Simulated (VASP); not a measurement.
VASP runs on InN (space group P6_3mc) share one base input (PBE GGA, plane waves, VASP's PBE PAW potentials (set 64)) and change the settings named in each case.

**INCAR**
```
SYSTEM = InN
PREC = Accurate; ENCUT = 400; LREAL = .False.
LASPH = .True.
EDIFF = 1E-6; NELM = 100; ALGO = Normal
LMAXMIX = 4
ISMEAR = -1; SIGMA = 0.1
GGA = PE
ISIF = 2
LWAVE = .False.; LCHARG = .False.
```

### POSCAR
```
InN
22.2655240
  0.1527303377   0.0000000000   0.0000000000
 -0.0763651913   0.1322683445   0.0000000000
  0.0000000000   0.0000000000   0.5000000000
In N
4 4
Cart
  0.0000000000   0.0000000000   0.0000000000
  0.0000000000   0.0000000000   0.2500000000
  0.0763652377   0.0440894041   0.3750900000
 -0.0000000913   0.0881789405   0.1250900000
  0.0000000000   0.0000000000   0.4060800000
  0.0000000000   0.0000000000   0.1560800000
  0.0763652377   0.0440894041   0.2816450000
 -0.0000000913   0.0881789405   0.0316450000
```

**KPOINTS**
```
Automatic mesh
0
Gamma
9 9 3
0 0 0
```

POTCAR, in this order: In_d N (PBE.64 set). Program: vasp_std.

| change | E(σ→0) (eV/atom) | pressure (GPa) | largest force (eV/Å) | −TS (eV) |
|---|---|---|---|---|
| base run | -5.2032 | 21.94 | 0.128 | -0.0040 |
| GGA = PS | -5.7022 | (withheld) | 0.128 | -0.0040 |
| GGA_COMPAT = .FALSE., LNONCOLLINEAR = .TRUE., LSORBIT = .TRUE., MAGMOM = 0.0 0.0 0.0 0.0 0.0 0.0 0.0 0.0 0.0 0.0 0.0 0.0 0.0 0.0 0.0 0.0 0.0 0.0 0.0 0.0 0.0 0.0 0.0 0.0, program vasp_ncl | -5.2204 | (withheld) | 0.128 | -0.0040 |
| KPOINTS 2×2×1 Γ-centred mesh | -4.8452 | 23.74 | 0.375 | -0.1093 |

Problem. Fill in the missing entries.

Solution. 
- GGA = PS, pressure (GPa): 15.93
- GGA_COMPAT = .FALSE., LNONCOLLINEAR = .TRUE., LSORBIT = .TRUE., MAGMOM = 0.0 0.0 0.0 0.0 0.0 0.0 0.0 0.0 0.0 0.0 0.0 0.0 0.0 0.0 0.0 0.0 0.0 0.0 0.0 0.0 0.0 0.0 0.0 0.0, program vasp_ncl, pressure (GPa): 21.86

Energies of different potentials or functionals have different zeros.  Unless said otherwise, spin-orbit coupling is left out, though it shifts the bands of the heavy elements here. At 400 eV the pressure can carry a Pulay error.

Left out are runs that ran out of time, are held back, or changed the cell or the kind of run, fixed moments of cells without a moment, rows past the twelfth, gaps on odd meshes, pressures of charged cells and columns that move by less than the noise.

The structure was generated: InN was put into an ordered model structure, which need not be its known phase. The cell was not relaxed at this level, forces remain on its atoms, its lattice was scaled by up to 2.5 %.
